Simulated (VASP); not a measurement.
Here is the system:

```
CELL_PARAMETERS angstrom
      5.40765     0.00000     0.00000
      2.70382     4.68316     0.00000
      0.00000     0.00000    20.71061
ATOMIC_POSITIONS crystal
  Rh 0.00000 0.00000 0.34011
  Rh 0.50000 0.00000 0.34011
  Rh 0.00000 0.50000 0.34011
  Rh 0.50000 0.50000 0.34011
  Rh 0.16667 0.16667 0.44670
  Rh 0.66667 0.16667 0.44670
  Rh 0.16667 0.66667 0.44670
  Rh 0.66667 0.66667 0.44670
  Rh 0.83333 0.33333 0.55330
  Rh 0.33333 0.33333 0.55330
  Rh 0.83333 0.83333 0.55330
  Rh 0.33333 0.83333 0.55330
  Rh 0.00000 0.00000 0.65989
  Rh 0.50000 0.00000 0.65989
  Rh 0.00000 0.50000 0.65989
  Rh 0.50000 0.50000 0.65989
  N  0.16667 0.16667 0.72199
```

Calculation: PBE GGA, VASP's PBE PAW potentials (set 64) (plane waves; VASP 6.6.1). Run with PREC = Normal, EDIFF = 1E-5, 400 eV cut-off, 6×6×1 Γ-centred mesh, first-order Methfessel-Paxton smearing of 0.10 eV, potentials Rh N.

The cell is held fixed and only the ions move. At this cut-off the printed pressures carry a Pulay error.

Q: The ions are relaxed. Which structure does the run end with?

A: 
```
CELL_PARAMETERS angstrom
      5.40765     0.00000     0.00000
      2.70382     4.68316     0.00000
      0.00000     0.00000    20.71061
ATOMIC_POSITIONS crystal
  Rh 0.99954 0.99954 0.34249
  Rh 0.50093 0.99954 0.34249
  Rh 0.99954 0.50093 0.34249
  Rh 0.50000 0.50000 0.34248
  Rh 0.16667 0.16667 0.44801
  Rh 0.66734 0.16533 0.44693
  Rh 0.16533 0.66734 0.44693
  Rh 0.66734 0.66734 0.44693
  Rh 0.83171 0.33414 0.55139
  Rh 0.33414 0.33414 0.55139
  Rh 0.83333 0.83333 0.55307
  Rh 0.33414 0.83171 0.55139
  Rh 0.99484 0.99484 0.66272
  Rh 0.51033 0.99484 0.66272
  Rh 0.99484 0.51033 0.66272
  Rh 0.50000 0.50000 0.65583
  N  0.16667 0.16667 0.71201
```

Q: How much energy does the relaxation gain?

A: The energy (σ→0) changes by -22.1 meV/atom, in 14 ionic steps.

```
step  E(σ→0) (eV)  max force (eV/Å)  pressure (GPa)  volume (Å³)
----  -----------  ----------------  --------------  -----------
1       -117.9687             2.205           -2.75       524.49
2       -118.2167             0.902           -1.80       524.49
3       -118.2198             0.736           -1.92       524.49
4       -118.2956             0.352           -1.79       524.49
5       -118.3211             0.368           -1.60       524.49
6       -118.3363             0.181           -1.38       524.49
7       -118.3386             0.152           -1.27       524.49
8       -118.3423             0.132           -1.29       524.49
9       -118.3423             0.120           -1.29       524.49
10      -118.3437             0.054           -1.21       524.49
11      -118.3437             0.055           -1.21       524.49
12      -118.3444             0.048           -1.17       524.49
13      -118.3446             0.040           -1.15       524.49
14      -118.3447             0.016           -1.12       524.49
```

The cell is a thin slab with vacuum, built from Rh (fcc): (111) face, N adsorbed.
